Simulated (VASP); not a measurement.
# BeB3N3O (P3m1) in VASP: single point with PBEsol

Aim: the single point of BeB3N3O with PBEsol.

All numbers are computed with VASP 6.6.1; they aren't measurements. Logs are shortened: lines on timing, memory, paths and dates and some standing lists are left out, and cuts for length are marked.

## (1) Starting point

It takes space group P3m1 (No. 156, trigonal). The conventional cell has a = 2.587 Å, b = 2.587 Å, c = 8.520 Å, α = 90.00°, β = 90.00°, γ = 120.00°. B (site symmetry 3m) has 3 O at 1.59 Å and 1 N at 1.60 Å as nearest neighbours. B (site symmetry 3m) has 4 N at 1.59 to 1.60 Å as nearest neighbours. Around B (site symmetry 3m) lie 4 N at 1.59 to 1.60 Å. Around Be (site symmetry 3m) lie 3 N at 1.59 Å and 1 O at 1.60 Å. Around N (site symmetry 3m) lie 4 B at 1.59 to 1.60 Å. N (site symmetry 3m) has 4 B at 1.59 to 1.60 Å as nearest neighbours. N (site symmetry 3m) is surrounded by 3 Be at 1.59 Å and 1 B at 1.60 Å. Around O (site symmetry 3m) lie 3 B at 1.59 Å and 1 Be at 1.60 Å.

The cell was built by a generator and needn't be a form met in nature.

## (2) Single point, PBEsol

INCAR reads:

```
SYSTEM = BeB3N3O
PREC = Accurate
ENCUT = 520
EDIFF = 1E-7
ISMEAR = 0
SIGMA = 0.1
LREAL = .False.
LASPH = .True.
NELM = 100
ALGO = Normal
ISIF = 2
LWAVE = .False.
LCHARG = .False.
GGA = PS
NBANDS = 26
```

KPOINTS reads:

```
Automatic mesh
0
Gamma
  9 9 2
  0 0 0
```

POSCAR reads:

```
BeB3N3O
1.0
    2.5875000000      0.0000000000      0.0000000000
   -1.2937500000      2.2408400000      0.0000000000
    0.0000000000      0.0000000000      8.5200000000
B Be N O
3 1 3 1
Direct
    0.6666670000      0.3333330000      0.2500000000
    0.3333330000      0.6666670000      0.5000000000
    0.6666670000      0.3333330000      0.7500000000
    0.3333330000      0.6666670000      0.0000000000
    0.6666670000      0.3333330000      0.4375000000
    0.3333330000      0.6666670000      0.6875000000
    0.6666670000      0.3333330000      0.9375000000
    0.3333330000      0.6666670000      0.1875000000
```

Potentials or basis: VASP PAW PBE potentials, release 64 (B, Be, N, O).

On the command line:

```
$ cat potpaw_PBE.64/B/POTCAR potpaw_PBE.64/Be/POTCAR potpaw_PBE.64/N/POTCAR potpaw_PBE.64/O/POTCAR > POTCAR
$ mpirun -np 1 vasp_std > vasp.out
```

OUTCAR:

```text
SYSTEM = BeB3N3O
   PREC = Accurate
   ENCUT = 520
   EDIFF = 1E-7
   ISMEAR = 0
   LREAL = .False.
   LASPH = .True.
   NELM = 100
   ISIF = 2
   GGA = PS

 ion  position               nearest neighbor table
   1  0.667  0.333  0.250-   8 1.59   8 1.59   8 1.59   5 1.60
   2  0.333  0.667  0.500-   5 1.59   5 1.59   5 1.59   6 1.60
   3  0.667  0.333  0.750-   6 1.59   6 1.59   6 1.59   7 1.60
   4  0.333  0.667  0.000-   7 1.59   7 1.59   7 1.59   8 1.60
   5  0.667  0.333  0.438-   2 1.59   2 1.59   2 1.59   1 1.60
   6  0.333  0.667  0.688-   3 1.59   3 1.59   3 1.59   2 1.60
   7  0.667  0.333  0.938-   4 1.59   4 1.59   4 1.59   3 1.60
   8  0.333  0.667  0.188-   1 1.59   1 1.59   1 1.59   4 1.60

  LATTYP: Found a hexagonal cell.
 ALAT       =     2.5875000000
 C/A-ratio  =     3.2927536232

  Lattice vectors:

 A1 = (   2.5875000000,   0.0000000000,   0.0000000000)
 A2 = (  -1.2937500000,   2.2408400000,   0.0000000000)
 A3 = (   0.0000000000,   0.0000000000,   8.5200000000)

Analysis of symmetry for initial positions (statically):
=====================================================================
 Subroutine PRICEL returns:
 Original cell was already a primitive cell.

 Routine SETGRP: Setting up the symmetry group for a
 hexagonal supercell.

 Subroutine GETGRP returns: Found  6 space group operations
 (whereof  6 operations were pure point group operations)
 out of a pool of 24 trial point group operations.

The static configuration has the point symmetry C_3v.

Analysis of symmetry for dynamics (positions and initial velocities):
=====================================================================
 Subroutine PRICEL returns:
 Original cell was already a primitive cell.

 Routine SETGRP: Setting up the symmetry group for a
 hexagonal supercell.

 Subroutine GETGRP returns: Found  6 space group operations
 (whereof  6 operations were pure point group operations)
 out of a pool of 24 trial point group operations.

The dynamic configuration has the point symmetry C_3v.

 Subroutine INISYM returns: Found  6 space group operations
 (whereof  6 operations are pure point group operations),
 and found     1 'primitive' translations

----------------------------------------------------------------------------------------

                                     Primitive cell

  volume of cell :      49.4004

  direct lattice vectors                    reciprocal lattice vectors
     2.587500000  0.000000000  0.000000000     0.386473430  0.223130612  0.000000000
    -1.293750000  2.240840000  0.000000000     0.000000000  0.446261223  0.000000000
     0.000000000  0.000000000  8.520000000     0.000000000  0.000000000  0.117370892

  length of vectors
     2.587500000  2.587499366  8.520000000     0.446261114  0.446261223  0.117370892

  position of ions in fractional coordinates (direct lattice)
     0.666667000  0.333333000  0.250000000
     0.333333000  0.666667000  0.500000000
     0.666667000  0.333333000  0.750000000
     0.333333000  0.666667000  0.000000000
     0.666667000  0.333333000  0.437500000
     0.333333000  0.666667000  0.687500000
     0.666667000  0.333333000  0.937500000
     0.333333000  0.666667000  0.187500000

  ion indices of the primitive-cell ions
   primitive index   ion index
                 1           1
                 2           2
                 3           3
                 4           4
                 5           5
                 6           6
                 7           7
                 8           8

----------------------------------------------------------------------------------------

 KPOINTS: Automatic mesh

Automatic generation of k-mesh.
 Grid dimensions read from file:
 generate k-points for:    9    9    2

 Generating k-lattice:

  Cartesian coordinates                     Fractional coordinates (reciprocal lattice)
     0.042941492  0.024792290  0.000000000     0.111111111 -0.000000000  0.000000000
     0.000000000  0.049584580  0.000000000     0.000000000  0.111111111  0.000000000
     0.000000000  0.000000000  0.058685446     0.000000000  0.000000000  0.500000000

  Length of vectors
     0.049584568  0.049584580  0.058685446

  Shift w.r.t. Gamma in fractional coordinates (k-lattice)
     0.000000000  0.000000000  0.000000000

 Subroutine IBZKPT returns following result:
 ===========================================

 Found     24 irreducible k-points:

 Following reciprocal coordinates:
            Coordinates               Weight
  0.000000  0.000000  0.000000      1.000000
  0.111111 -0.000000  0.000000      6.000000
  0.222222  0.000000  0.000000      6.000000
  0.333333  0.000000  0.000000      6.000000
  0.444444  0.000000  0.000000      6.000000
  0.111111  0.111111  0.000000      6.000000
[... 16 lines left out ...]
  0.333333  0.222222  0.500000     12.000000
  0.333333  0.333333  0.500000      2.000000
   k-points           NKPTS =     24   k-points in BZ     NKDIM =     24   number of bands    NBANDS=     26
   number of dos      NEDOS =    301   number of ions     NIONS =      8
   total plane-waves  NPLWV =  25600
   dimension x,y,z NGX =    20 NGY =   20 NGZ =   64
   dimension x,y,z NGXF=    40 NGYF=   40 NGZF=  128
   ions per type =               3   1   3   1
   NGX,Y,Z   is equivalent  to a cutoff of  12.85, 12.85, 12.49 a.u.
   NGXF,Y,Z  is equivalent  to a cutoff of  25.70, 25.70, 24.98 a.u.
 SYSTEM =  BeB3N3O
   PREC   = accura    normal or accurate (medium, high low for compatibility)
   ISTART =      0    job   : 0-new  1-cont  2-samecut
   ICHARG =      2    charge: 1-file 2-atom 10-const
   ISPIN  =      1    spin polarized calculation?
   LNONCOLLINEAR =      F non collinear calculations
   LSORBIT =      F    spin-orbit coupling
   LASPH  =      T    aspherical Exc in radial PAW
   ENCUT  =  520.0 eV  38.22 Ry    6.18 a.u.   4.81  4.81 15.84*2*pi/ulx,y,z
   NELM   =    100;   NELMIN=  2; NELMDL= -5     # of ELM steps
   EDIFF  = 0.1E-06   stopping-criterion for ELM
   LREAL  =      F    real-space projection
   EDIFFG = 0.1E-05   stopping-criterion for IOM
   NSW    =      0    number of steps for IOM
   IBRION =     -1    ionic relax: 0-MD 1-quasi-New 2-CG
   NFREE  =      0    steps in history (QN), initial steepest desc. (CG)
   ISIF   =      2    stress and relaxation
   ISYM   =      2    0-nonsym 1-usesym 2-fastsym
   POTIM  = 0.5000    time-step for ionic-motion
   TEBEG  =    0.0;   TEEND  =   0.0 temperature during run
   PSTRESS=    0.0 pullay stress
   NELECT =      32.0000    total number of electrons
   NUPDOWN=      -1.0000    fix difference up-down
   EMIN   =  10.00;   EMAX   =-10.00  energy-range for DOS
   EFERMI =   0.00;   METHOD = LEGACY
   ISMEAR =     0;   SIGMA  =   0.10  broadening in eV -4-tet -1-fermi 0-gaus
   EFERMI_NEDOS =   21; number of points for ismear=-14 and -15
   IALGO  =     38    algorithm
   IMIX   =      4    mixing-type and parameters
     AMIX     =   0.40;   BMIX     =  1.00
     AMIX_MAG =   1.60;   BMIX_MAG =  1.00
  volume/ion in A,a.u.               =       6.18        41.67
  Fermi-wavevector in a.u.,A,eV,Ry     =   1.416493  2.676784 27.299458  2.006454
  Thomas-Fermi vector in A             =   2.537822
   LORBIT       =      0    0 simple, 1 ext, 2 COOP (PROOUT), +10 PAW based schemes
   GGA     = PS    functional components
   LHFCALC =     F    Hartree Fock is set to
   AEXX    =    0.0000 exact exchange contribution
   IVDW    =     0    specifies the selected vdW correction
   LEPSILON=     F    determine dielectric tensor
   LRPA    =     F    only Hartree local field effects (RPA)
 non-spin polarized calculation
 Gauss-broadening in eV      SIGMA  =   0.10
  energy-cutoff  :      520.00
  volume of cell :       49.40
 maximum number of plane-waves:      1362
 NGX is ok and might be reduce to    20
   NGX =  9   NGY =  9   NGZ = 31

 number of electron      31.9999999 magnetization

 Free energy of the ion-electron system (eV)
  ---------------------------------------------------
  ext. energy  EPLUGINS =         0.00000000
  ---------------------------------------------------
  free energy    TOTEN  =       -64.87996594 eV

  energy without entropy =      -64.87513028  energy(sigma->0) =      -64.87754811

 E-fermi :   9.9592     XC(G=0): -12.6507

 val. band max:        9.7433604399   @ k =   0.4444   0.0000   0.0000
 cond. band min:       9.9839953967   @ k =   0.0000   0.0000   0.0000
 fundamental gap:      0.2406349568
 Fermi energy:         9.9592398925

 k-point     1 :       0.0000    0.0000    0.0000
  band No.  band energies     occupation
      1     -18.2560      2.00000
      2     -13.0056      2.00000
      3     -10.4468      2.00000
      4      -6.5122      2.00000
      5      -4.3523      2.00000
      6      -0.1904      2.00000
[... 18 lines left out ...]
     25      18.1436      0.00000
     26      18.2706      0.00000

 k-point     2 :       0.1111   -0.0000    0.0000
  band No.  band energies     occupation
      1     -18.0740      2.00000
      2     -12.7661      2.00000
      3     -10.2093      2.00000
      4      -6.3233      2.00000
      5      -4.1356      2.00000
      6      -1.1410      2.00000
[... 18 lines left out ...]
     25      17.7872      0.00000
     26      18.7980      0.00000

 k-point     3 :       0.2222    0.0000    0.0000
  band No.  band energies     occupation
      1     -17.5676      2.00000
      2     -12.0744      2.00000
      3      -9.5271      2.00000
      4      -5.8268      2.00000
      5      -3.5667      2.00000
      6      -2.9667      2.00000
[... 572 lines left out ...]
 k-point    23 :       0.3333    0.2222    0.5000
  band No.  band energies     occupation
      1     -16.1132      2.00000
      2      -9.6886      2.00000
      3      -7.3187      2.00000
      4      -5.7971      2.00000
      5      -4.2859      2.00000
      6      -3.7386      2.00000
[... 18 lines left out ...]
     25      19.2411      0.00000
     26      19.8809      0.00000

 k-point    24 :       0.3333    0.3333    0.5000
  band No.  band energies     occupation
      1     -15.9579      2.00000
      2      -9.3653      2.00000
      3      -7.0251      2.00000
      4      -5.3729      2.00000
      5      -5.0898      2.00000
      6      -3.6672      2.00000
[... 18 lines left out ...]
     25      19.5495      0.00000
     26      20.5029      0.00000

------------------------ aborting loop because EDIFF is reached ----------------------------------------

  FORCE on cell =-STRESS in cart. coord.  units (eV):
  Direction    XX          YY          ZZ          XY          YZ          ZX
  --------------------------------------------------------------------------------------
  -------------------------------------------------------------------------------------
  Total        2.4357495      2.4357479     -3.6460767      0.0000000      0.0000000      0.0000000
  in kB       78.9973277     78.9972761   -118.2512077      0.0000000      0.0000000      0.0000000
  external PRESSURE =      13.2477987 kB  Pullay stress =       0.0000000 kB

 VOLUME and BASIS-vectors are now :
 -----------------------------------------------------------------------------
  energy-cutoff  :      520.00
  volume of cell :       49.40
      direct lattice vectors                 reciprocal lattice vectors
     2.587500000  0.000000000  0.000000000     0.386473430  0.223130612  0.000000000
    -1.293750000  2.240840000  0.000000000     0.000000000  0.446261223  0.000000000
     0.000000000  0.000000000  8.520000000     0.000000000  0.000000000  0.117370892

 POSITION                                       TOTAL-FORCE (eV/Angst)
 -----------------------------------------------------------------------------------
      1.29375      0.74695      2.13000         0.000000      0.000000      1.693229
     -0.00000      1.49389      4.26000         0.000000      0.000000      2.042497
      1.29375      0.74695      6.39000         0.000000      0.000000      2.725633
     -0.00000      1.49389      0.00000         0.000000      0.000000     -3.639810
      1.29375      0.74695      3.72750         0.000000      0.000000     -2.433327
     -0.00000      1.49389      5.85750        -0.000000      0.000000     -1.978712
      1.29375      0.74695      7.98750         0.000000     -0.000000     -1.307079
     -0.00000      1.49389      1.59750        -0.000000      0.000000      2.897568
 -----------------------------------------------------------------------------------
    total drift:                                0.000559     -0.000330      0.000121

  FREE ENERGIE OF THE ION-ELECTRON SYSTEM (eV)
  ---------------------------------------------------
  free  energy   TOTEN  =       -64.8799659420 eV

  energy  without entropy=      -64.8751302849  energy(sigma->0) =      -64.87754811
```

It took 56 s on 1 thread of AMD EPYC 7R13 (Zen 3), shared host; peak memory 0.14 GiB.

What came out:

- Free energy: -64.8800 eV
- Pressure: 1.3 GPa
- Largest force: 3.640 eV/Å
- Band gap on the k mesh: none (metal or under the smearing width)

Forces in eV/Å, atoms in the order of the input:
```
B    0.000  0.000  1.693
B    0.000  0.000  2.042
B    0.000  0.000  2.726
Be   0.000  0.000 -3.640
N    0.000  0.000 -2.433
N    0.000  0.000 -1.979
N    0.000  0.000 -1.307
O    0.000  0.000  2.898
```

Caveat: the k mesh is coarse (spacing up to 0.37 Å⁻¹), so the values aren't converged; the PAW data sets were made with another functional, which shifts forces and pressure a little.
